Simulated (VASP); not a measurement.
## K(110) in VASP

How does K(110) behave as a surface?

Calculated with VASP 6.6.1; PBE; plane waves and PAW (K_pv).

### 1. The structure

The cell holds 5 atoms: 5 K. Cell: a = 4.529 Å, b = 4.529 Å, c = 32.793 Å, α = 90.0°, β = 90.0°, γ = 70.5°. Vacuum lies along c.

As a file:

```
K
1.0
     3.69817   -2.61500    0.00000
     3.69817    2.61500    0.00000
     0.00000    0.00000   32.79267
K
5
Direct
  0.00000 0.00000 0.27445
  0.50000 0.50000 0.38723
  0.00000 0.00000 0.50000
  0.50000 0.50000 0.61277
  0.00000 0.00000 0.72555
```

### 2. Potential and states of the slab

A static run writes the electrostatic potential without exchange and correlation (LVHAR), which is flat in the vacuum and gives the level to count from. The dipole correction cancels the field that unlike faces would set up across the vacuum.

The input, INCAR:

```
SYSTEM = K
PREC = Normal
ENCUT = 300
EDIFF = 1E-06
NELM = 120
ISMEAR = -1
SIGMA = 0.1
LREAL = .FALSE.
ALGO = Fast
GGA = PE
NBANDS = 32
LORBIT = 11
LWAVE = .FALSE.
LCHARG = .TRUE.
IDIPOL = 3
LDIPOL = .TRUE.
DIPOL = 0.5 0.5 0.5
LVHAR = .TRUE.
LVACPOTAV = .TRUE.
LELF = .TRUE.
NEDOS = 1500
```

The input, POSCAR:

```
K
1.0
    3.6981684656     -2.6150000000      0.0000000000
    3.6981684656      2.6150000000      0.0000000000
    0.0000000000      0.0000000000     32.7926738624
K
5
Direct
    0.0000000000      0.0000000000      0.2744515448
    0.5000000000      0.5000000000      0.3872257724
    0.0000000000      0.0000000000      0.5000000000
    0.5000000000      0.5000000000      0.6127742276
    0.0000000000      0.0000000000      0.7255484552
```

The input, KPOINTS:

```
Automatic mesh
0
Gamma
12 12 1
0 0 0
```

PAW data sets: K_pv (PBE family, release 64).

The run is started by

```
mpirun -np 2 vasp_std
```

Output:

```text
[banner, memory and clock lines left out]
running    2 mpi-ranks, on    1 nodes
 distrk:  each k-point on    2 cores,    1 groups
 distr:  one band on    1 cores,    2 groups

 POSCAR found type information on POSCAR K
 POSCAR found :  1 types and       5 ions
 LDA part: xc-table for (Slater+PW92), standard interpolation
 POSCAR, INCAR and KPOINTS ok, starting setup
 FFT: planning ... GRIDC
 FFT: planning ... GRID_SOFT
 FFT: planning ... GRID
 WAVECAR not read
 entering main loop
       N       E                     dE             d eps       ncg     rms          rms(c)
DAV:   1     0.745054409756E+02    0.74505E+02   -0.11121E+04  3536   0.498E+02
DAV:   2    -0.304064788793E+01   -0.77546E+02   -0.74795E+02  3320   0.128E+02
DAV:   3    -0.504116666102E+01   -0.20005E+01   -0.19744E+01  3576   0.181E+01
DAV:   4    -0.509557584078E+01   -0.54409E-01   -0.54331E-01  3696   0.293E+00
DAV:   5    -0.509742428018E+01   -0.18484E-02   -0.18482E-02  3880   0.399E-01    0.330E+00
RMM:   6    -0.499897548562E+01    0.98449E-01   -0.60235E-02  3926   0.760E-01    0.186E+00
RMM:   7    -0.497363808660E+01    0.25337E-01   -0.20852E-02  3429   0.493E-01    0.124E+00
RMM:   8    -0.494006492481E+01    0.33573E-01   -0.16516E-02  3946   0.448E-01    0.191E-01
RMM:   9    -0.494054509450E+01   -0.48017E-03   -0.24723E-03  3610   0.175E-01    0.933E-02
RMM:  10    -0.494019535441E+01    0.34974E-03   -0.63942E-04  3937   0.969E-02    0.406E-02
RMM:  11    -0.494064465523E+01   -0.44930E-03   -0.55763E-04  3526   0.634E-02    0.180E-02
RMM:  12    -0.494080261730E+01   -0.15796E-03   -0.24370E-04  3665   0.389E-02    0.147E-02
RMM:  13    -0.494094127358E+01   -0.13866E-03   -0.14927E-04  3747   0.229E-02    0.611E-03
RMM:  14    -0.494096933246E+01   -0.28059E-04   -0.28163E-05  3516   0.109E-02    0.441E-03
RMM:  15    -0.494100380006E+01   -0.34468E-04   -0.17144E-05  3167   0.930E-03    0.207E-03
RMM:  16    -0.494100537563E+01   -0.15756E-05   -0.53369E-06  3068   0.451E-03    0.147E-03
RMM:  17    -0.494101532554E+01   -0.99499E-05   -0.51802E-06  2802   0.293E-03    0.558E-04
RMM:  18    -0.494101775291E+01   -0.24274E-05   -0.96968E-07  2871   0.194E-03    0.591E-04
RMM:  19    -0.494102597485E+01   -0.82219E-05   -0.62377E-07  2183   0.105E-03    0.256E-04
RMM:  20    -0.494102670170E+01   -0.72684E-06   -0.12555E-07  1710   0.828E-04
|                                                                             |
|           W    W    AA    RRRRR   N    N  II  N    N   GGGG   !!!           |
|           W    W   A  A   R    R  NN   N  II  NN   N  G    G  !!!           |
|           W    W  A    A  R    R  N N  N  II  N N  N  G       !!!           |
|           W WW W  AAAAAA  RRRRR   N  N N  II  N  N N  G  GGG   !            |
|           WW  WW  A    A  R   R   N   NN  II  N   NN  G    G                |
|           W    W  A    A  R    R  N    N  II  N    N   GGGG   !!!           |
|                                                                             |
|     Did not find any points to average over, which means that no vacuum     |
|     field-free region was found. Please increase the size of  your cell     |
|     in the dimension of the dipole correction to obtain accurate            |
|     workfunction values.                                                    |
|                                                                             |

   1 F= -.49410267E+01 E0= -.48722636E+01  d E =-.137526E+00
```

It took 2.4 min on 2 MPI ranks of AMD EPYC 7R43, shared host; peak memory 0.5 GiB; 4.8 min of CPU time.

The logs omit lines about the potential files and the build; timing stands in the text.

Parts of OUTCAR (step 2):

```text
ion  position               nearest neighbor table
   1  0.000  0.000  0.274-   2 4.53   2 4.53   2 5.23   2 5.23
   2  0.500  0.500  0.387-   1 4.53   3 4.53   1 4.53   3 4.53   1 5.23   3 5.23   1 5.23   3 5.23

  LATTYP: Found a base centered orthorhombic cell.
 ALAT       =     5.2300000000
 B/A-ratio  =     1.4142135624
 C/A-ratio  =     6.2701097251

 Subroutine GETGRP returns: Found  8 space group operations
 (whereof  8 operations were pure point group operations)

The static configuration has the point symmetry D_2h.

 Found     43 irreducible k-points:

   k-points           NKPTS =     43   k-points in BZ     NKDIM =     43   number of bands    NBANDS=     32

   dimension x,y,z NGX =    20 NGY =   20 NGZ =  140
   dimension x,y,z NGXF=    40 NGYF=   40 NGZF=  280

   ENCUT  =  300.0 eV  22.05 Ry    4.70 a.u.   6.40  6.40 46.31*2*pi/ulx,y,z

   NELECT =      35.0000    total number of electrons

 k-points in reciprocal lattice and weights: Automatic mesh
   0.00000000  0.00000000  0.00000000       0.007
   0.08333333 -0.00000000  0.00000000       0.028
   0.16666667 -0.00000000  0.00000000       0.028
   0.25000000  0.00000000  0.00000000       0.028
   0.33333333 -0.00000000  0.00000000       0.028
   0.41666667  0.00000000  0.00000000       0.028
   0.50000000  0.00000000  0.00000000       0.014
   0.08333333  0.08333333  0.00000000       0.014
   0.16666667  0.08333333  0.00000000       0.028
[...]
-0.41666667  0.41666667  0.00000000       0.014
   0.50000000  0.50000000  0.00000000       0.007

 dipolmoment           0.000000      0.000000      0.000000 electrons x Angstroem

 average (electrostatic) potential at core
       1 -18.0291       2 -17.8234       3 -17.8232       4 -17.8234       5 -18.0291

 E-fermi :  -1.6441

 k-point     1 :       0.0000    0.0000    0.0000
  band No.  band energies     occupation
    ...
     16      -3.7581      2.00000
     17      -3.4987      2.00000
     18      -3.0632      2.00000
     19      -2.4771      1.99952
     20      -1.8023      1.65904
     21      -0.9911      0.00291
     22      -0.4931      0.00002
     23       0.1271      0.00000
     24       0.5136      0.00000
     25       1.0924      0.00000
    ...

 k-point     2 :       0.0833   -0.0000    0.0000
  band No.  band energies     occupation
    ...
     16      -3.6919      2.00000
     17      -3.4336      2.00000
     18      -2.9996      2.00000
     19      -2.4150      1.99910
     20      -1.7416      1.45250
     21      -0.9524      0.00198
     22      -0.4416      0.00001
     23       0.1708      0.00000
     24       0.5603      0.00000
     25       1.1251      0.00000
    ...

 k-point     3 :       0.1667   -0.0000    0.0000
  band No.  band energies     occupation
    ...
     16      -3.4958      2.00000
     17      -3.2408      2.00000
     18      -2.8113      1.99998
     19      -2.2317      1.99441
     20      -1.5634      0.61710
     21      -0.8369      0.00062
     22      -0.2920      0.00000
     23       0.2935      0.00000
     24       0.6895      0.00000
     25       1.0899      0.00000
    ...

  Total        0.2651355      0.0361184      0.1235988     -0.0000000      0.0000000      0.0000000
  in kB        0.6697507      0.0912376      0.3122193     -0.0000000      0.0000000      0.0000000
  external PRESSURE =       0.3577359 kB  Pullay stress =       0.0000000 kB

  energy-cutoff  :      300.00
  volume of cell :      634.26
      direct lattice vectors                 reciprocal lattice vectors
     3.698168466 -2.615000000  0.000000000     0.135202061 -0.191204589  0.000000000
     3.698168466  2.615000000  0.000000000     0.135202061  0.191204589  0.000000000
     0.000000000  0.000000000 32.792673862     0.000000000  0.000000000  0.030494616

 POSITION                                       TOTAL-FORCE (eV/Angst)
 -----------------------------------------------------------------------------------
      0.00000      0.00000      9.00000        -0.000000      0.000000     -0.004592
      3.69817      0.00000     12.69817         0.000000      0.000000     -0.009294
      0.00000      0.00000     16.39634        -0.000000      0.000000      0.000000
      3.69817      0.00000     20.09451         0.000000      0.000000      0.009294
      0.00000      0.00000     23.79267         0.000000      0.000000      0.004592
 -----------------------------------------------------------------------------------
    total drift:                               -0.000000      0.000000      0.000000

  FREE ENERGIE OF THE ION-ELECTRON SYSTEM (eV)
  ---------------------------------------------------
  free  energy   TOTEN  =        -4.9410267017 eV

  energy  without entropy=       -4.8035005359  energy(sigma->0) =       -4.87226362

 vacuum level on the upper side and lower side of the slab         0.750         0.750

 total charge
# of ion       s       p       d       tot
------------------------------------------
    1        0.157   5.993   0.009   6.159
    2        0.150   6.010   0.013   6.174
    3        0.151   6.012   0.012   6.175
    4        0.150   6.010   0.013   6.174
    5        0.157   5.993   0.009   6.159
--------------------------------------------------
tot          0.766  30.018   0.057  30.841

[... 3 further parts left out ...]
```

This run has no spin polarisation. Its electron count is odd, so without a moment it is a metal by construction.

This step gave:

| Item | Value |
| --- | --- |
| electronic cycles | 20 |
| electrons | 35 |
| free energy (TOTEN) | -4.941 eV |
| energy at zero smearing | -4.872 eV |
| Fermi energy | -1.644 eV |
| labelled metallic, from the levels on this mesh | yes |
| DOS at the Fermi level | 4.261 states/eV/cell |
| dipole moment | 0, 0, 0 e·Å |
| vacuum levels | 0.75, 0.75 eV |
| work functions of the upper and lower face | 2.394, 2.394 eV |

The density of states by energy, zero at the Fermi level; read off at these points; values in states/eV/cell:

| energy (eV) | total | K s | K p | K d |
| --- | --- | --- | --- | --- |
| -3.00 | 0 | 0 | 0 | 0 |
| -2.50 | 0.0153 | 0.00315 | 0 | 0 |
| -2.00 | 0.658 | 0.129 | 0.0121 | 0 |
| -1.50 | 1.66 | 0.302 | 0.0708 | 0.00355 |
| -1.00 | 2.39 | 0.388 | 0.165 | 0.0152 |
| -0.50 | 3.26 | 0.461 | 0.300 | 0.0452 |
| 0.00 | 4.26 | 0.506 | 0.469 | 0.116 |
| 0.50 | 5.00 | 0.449 | 0.651 | 0.229 |
| 1.00 | 6.71 | 0.262 | 1.08 | 0.458 |
| 1.06 | 7.00 | 0.263 | 1.10 | 0.518 |
| 1.50 | 8.21 | 0.207 | 1.02 | 1.04 |
| 2.00 | 8.62 | 0.210 | 0.845 | 1.48 |
| 2.50 | 8.59 | 0.230 | 0.691 | 1.82 |
| 3.00 | 11.5 | 0.236 | 0.753 | 3.04 |
| 3.15 | 11.9 | 0.227 | 0.758 | 3.45 |
| 3.23 | 11.7 | 0.215 | 0.755 | 3.52 |
| 3.50 | 6.82 | 0.107 | 0.515 | 2.31 |
| 4.00 | 0.933 | 0.00464 | 0.0305 | 0.460 |
| 4.50 | 0.0190 | 0 | 0 | 0.0114 |
| 5.00 | 0 | 0 | 0 | 0 |

The planar average of the electrostatic potential oscillates, so the rows of the table below give means over windows of 3.63 Å about each position, cut where the curve ends. Its maxima inside the range that stand out by 2 % of the span (Å: eV): 10.9: 1.82, 12.8: 0.958, 14.5: 1.82, 16.4: 0.960, 18.3: 1.82, 20.0: 0.958, 21.9: 1.82. Its minima: 8.2: 0.553, 11.9: 0.835, 13.5: 0.860, 15.7: 0.852, 17.1: 0.852, 19.3: 0.860, 20.8: 0.835, 24.6: 0.553.

Zero at the Fermi level. The planar average of the electrostatic potential by height; means over each step:

| height (Å) | planar average of the electrostatic potential (eV) |
| --- | --- |
| 1.81 | 2.40 |
| 5.45 | 2.25 |
| 9.08 | 1.03 |
| 12.71 | 1.15 |
| 16.34 | 1.15 |
| 19.97 | 1.15 |
| 23.60 | 1.04 |
| 27.23 | 2.22 |
| 30.86 | 2.39 |

Density of states in the PAW spheres, an atom over height of the layer and energy from the Fermi level.

Ten even steps from '0' (0.000 states/eV) to '9' (0.250 states/eV), each cell a mean:
```
99999
88888
66666
55555
44444
23232
01110
00000
00000
00000
00000
00000
00000
00000
00000
00000
00000
00000
00000
00000
00000
00000
```
Columns: height of the layer (Å) from 9 to 23.8; rows upwards: energy from the Fermi level (eV) from -7.9 to 0.5.

Electrostatic potential energy in the ca plane at fractional y = 0.000, with atoms of K within 0.2 Å of it. With pseudopotentials it is smooth inside the atoms' cores, unlike the true potential.

Ten even steps from '0' (-3.5 eV) to '9' (1.7 eV), each cell a mean:
```
77777520599982146777777776403899930246777778
77777640279840257777777776510588500356777788
77777653002101467777777777641011002466777788
66777765321124677776666777764211134567777888
66677776654456777776666777776544456677777888
66677877666667788776666778877665566777778888
66677877655566777776666778776655556677778888
66777776533345677776666777765432345677777888
66777764200013567777667777652000013567777788
77777641036510357777777776520255201456777788
77777630499971156777777776402799820256777788
77777520699992146777777776304999940246777778
```
Columns run along c (16.0 Å, from fractional 0.39 to 0.88 of the cell; values clipped at the 3rd and 97th percentile), rows up along a (4.5 Å). Atoms in or near the plane, at fractional coordinates: K at (0.50, 0.00), K at (0.73, 0.00).

ELF in the ca plane at fractional y = 0.000, with atoms of K within 0.2 Å of it. It is the smooth field of the valence electrons, not physical close to the nuclei.

Ten even steps from '0' (0.00) to '9' (0.54), each cell a mean:
```
88996105830167214898878873028510485001221100
67887203775684115887667774115866873002321100
45788411367751027876445675201577630013331100
34689731011100268865334677520011100235431100
34689974211113689865334678863211123566531100
34689997533347899865434689998654568887531100
34689985321225799865334688975322245776531100
34689852100001379865334678631111011355431100
44688520135420147875445676310245310024431100
56787302687873016886556774114888862002321100
78996204842376114898777873027622584001221100
89995116710057204899888862038400286101221100
```
Columns run along c (16.0 Å, from fractional 0.39 to 0.88 of the cell), rows up along a (4.5 Å). Atoms in or near the plane, at fractional coordinates: K at (0.50, 0.00), K at (0.73, 0.00).

Valence density in the ca plane at fractional y = 0.000, with atoms of K within 0.2 Å of it. It is the smooth field of the valence electrons, not physical close to the nuclei.

Values in e/Å³, 7 rows by 16 columns, each cell a mean:
```
0.0 0.0 0.1 1.6 1.2 0.0 0.0 0.0 0.0 0.0 0.7 1.9 0.2 0.0 0.0 0.0
0.0 0.0 0.0 0.2 0.2 0.0 0.0 0.0 0.0 0.0 0.1 0.3 0.0 0.0 0.0 0.0
0.0 0.0 0.0 0.0 0.0 0.0 0.0 0.0 0.0 0.0 0.0 0.0 0.0 0.0 0.0 0.0
0.0 0.0 0.0 0.0 0.0 0.0 0.0 0.0 0.0 0.0 0.0 0.0 0.0 0.0 0.0 0.0
0.0 0.0 0.0 0.0 0.0 0.0 0.0 0.0 0.0 0.0 0.0 0.0 0.0 0.0 0.0 0.0
0.0 0.0 0.0 0.5 0.4 0.0 0.0 0.0 0.0 0.0 0.2 0.6 0.1 0.0 0.0 0.0
0.0 0.0 0.1 2.0 1.5 0.0 0.0 0.0 0.0 0.0 0.9 2.3 0.2 0.0 0.0 0.0
```
Columns run along c (16.0 Å, from fractional 0.39 to 0.88 of the cell), rows up along a (4.5 Å). Atoms in or near the plane, at fractional coordinates: K at (0.50, 0.00), K at (0.73, 0.00).

Only the dipole across the slab is computed (IDIPOL = 3); zeros along the plane are no results.

The density of states holds every band computed, so its fall toward the upper end of the range is no gap.

The map of layer states is cut here 0.5 eV above the Fermi level, so it leaves out the states above that.

The vacuum level lies 2.39 eV above the Fermi level at the upper face; both faces agree, as the slab has next to no dipole.

The program found no field-free point at its default tolerance, but its printed level agrees with the flat part of the planar average.

On this mesh the fine structure of the density of states is sampling noise, and high empty states may be cut by the number of bands.

(Continued in part 2 of 3.)

[Lines on the potential files, build, host, timing and source positions are cut from VASP's logs without a mark.]

[Logs are printed without paths, hosts, clocks, repeated set-up lines and the standing remarks that a program may print on its own settings, such as how far it seeks lower states.]

[Hosts, paths, dates, database ids (printed as entryN), source tags and the programs' standing remarks are cut or masked in the printed files.]

[In band tables of VASP the shares of atoms and orbitals are scaled to a sum of 1 inside the atoms' spheres.]

[Runs that stopped without an error message from VASP are left out.]
